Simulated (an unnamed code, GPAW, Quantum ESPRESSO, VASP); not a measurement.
## Code comparison for YHg2 (P6/mmm, 3 atoms in the cell)

Self-consistent single point.

```
YHg2
1.0
    4.80153     0.00000     0.00000
   -2.40077     4.15825     0.00000
    0.00000     0.00000     3.43464
Y Hg
1 2
Direct
  0.00000   0.00000   0.00000
  0.33333   0.66667   0.50000
  0.66667   0.33333   0.50000
```

Shared settings, as the unnamed code writes them: kpoints.mp_grid.grid = 9 9 11; scf.occupations.method = fermi_dirac; scf.occupations.width = 0.136 eV. Potentials and cutoffs stand in the table.

```csv
code,model,pressure (GPa),cutoff
Quantum ESPRESSO,"LDA (PZ), GBRV 1.5 ultrasoft (LDA) pseudopotentials",-1.86,40 Ry
GPAW,"LDA (Perdew-Wang 92), GPAW PAW datasets LDA (gpaw-data 1.0.1)",-1.53,550 eV
unnamed code,"LDA (PW92), PAW files made with PBE",-1.93,420 eV
VASP,"LDA (PZ), VASP's LDA PAW potentials (set 64)",-1.73,300 eV
```

On the unnamed code's run: spin-orbit coupling is off.

The spread over the programs that give each value: pressure within 0.40 GPa.

The unnamed code's pressure is given at a fixed set of plane waves, as the other plane-wave codes print theirs; with its correction for the finite basis it is -1.89 GPa. The same LDA comes in different parametrisations, which differ slightly.

VASP's run is marked for a possible Pulay error in its stress at this cutoff; no cutoff test was made.

The starting cell comes from a database of computed structures (which also holds hypothetical and non-ambient phases and stackings), without a prior relaxation at this level. Its lattice was rescaled by a random factor within 2.5 % of one.

Left out of this page: Elk, FLEUR and SIESTA (not drawn, or without a comparable value).

Keys are those of the unnamed code.
